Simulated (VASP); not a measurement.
Computed with PBE GGA, VASP's PBE PAW potentials (set 64) (plane waves; VASP 6.6.1).

VASP ran on this input.

**INCAR**
```
! general
SYSTEM =Be5Au
PREC   =Accurate
ENCUT  =400
LREAL  =.False.
LASPH  =.True.

! electronic loop
EDIFF  =1E-7
NELM   =100
ALGO   =Normal
LMAXMIX=6

! smearing
ISMEAR =-5

! functional
GGA    =PE

! ions
ISIF   =2

! output
LWAVE  =.False.
LCHARG =.True.
LORBIT =11
NEDOS  =601

! other
LEFG   =.True.
```

KPOINTS:
```
K-points
0
gamma
  10 10 10
0 0 0
```

File POSCAR:
```
Be5Au
1.0
  0.0000000000   3.0557799353   3.0557799353
  3.0557799353   0.0000000000   3.0557799353
  3.0557799353   3.0557799353   0.0000000000
Be Au
5 1
Cart
  1.5278899676   1.5278899676   1.5278899676
  3.8179182950   3.8179182950   3.8179182950
  3.8179182950   2.2936415762   2.2936415762
  2.2936415762   3.8179182950   2.2936415762
  2.2936415762   2.2936415762   3.8179182950
  3.0557799353   3.0557799353   6.1115598706
```

POTCAR, in this order: Be Au (PBE.64 set). Program: vasp_std.

Task: What will the output report for the number of irreducible k-points (NKPTS), number of bands (NBANDS), largest plane-wave count, number of space-group operations, FFT grid (NGX, NGY, NGZ)?

Result: 
The number of irreducible k-points (NKPTS) comes out as 47 and the number of bands (NBANDS) comes out as 14. The largest plane-wave count is 1056. The number of space-group operations comes out as 24. The FFT grid (NGX, NGY, NGZ) is 28 × 28 × 28.

The compound is Be5Au in the sg216 structure. It was relaxed first. The electron count is odd and the run is not spin-polarised, which forces a metal.
